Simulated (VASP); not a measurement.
Input of a VASP 6.6.1 run:

Contents of INCAR:

```
PREC = Accurate
ENCUT = 600
EDIFF = 1E-6
ISMEAR = -1
SIGMA = 0.1
LREAL = False
LASPH = True
NELM = 60
ALGO = Normal
ISIF = 3
LWAVE = False
LCHARG = False
GGA = PE
IBRION = 2
NSW = 32
EDIFFG = -0.005
PSTRESS = 2000.0
```

Contents of KPOINTS:

```
Automatic mesh
0
Gamma
  9 9 13
```

POSCAR

```
Nb
1.0
    4.1133602764      0.0000000000      0.0000000000
   -2.0566801382      3.5622744943      0.0000000000
    0.0000000000      0.0000000000      2.3200792014
Nb
3
Direct
    0.0000000000      0.0000000000      0.0000000000
    0.3333333333      0.6666666667      0.5000000000
    0.6666666667      0.3333333333      0.5000000000
```

Potentials or basis: VASP PAW PBE potentials, release 64 (Nb_sv).

Command:

```sh
$ cat potpaw_PBE.64/Nb_sv/POTCAR > POTCAR
$ mpirun -np 1 vasp_std > vasp.out
```

Q: Predict the relaxed cell.

A: a = 4.113 Å, b = 4.113 Å, c = 2.321 Å, α = 90.00°, β = 90.00°, γ = 120.00°.

Q: Predict the relaxed volume.

A: 11.33 Å³/atom.

Q: Predict the space group after relaxing (to 0.05 Å).

A: P6/mmm (No. 191).

Q: What does it give for the band gap on the k mesh?

A: None (metal or under the smearing width).

Step by step:
```
step  energy change (eV)  largest force (eV/Å)  pressure (GPa)  volume (Å³)
   1              0.0000                0.0000          200.15        34.00
   2             -0.0656                0.0000          198.85        34.05
   3             -0.0119                0.0000          199.87        34.01
   4              0.0147                0.0000          200.32        33.98
   5             -0.0061                0.0000          200.05        34.00
   6             -0.0083                0.0000          199.95        34.00
```

Caveat: the cell is relaxed towards a set pressure, so the enthalpy falls and the energy may rise.

Cost: the PBE cell relaxation behind this (3 atoms in its input) took 3.9 min on one MPI rank of AMD EPYC 7R13. The host was shared, so the time is rough.
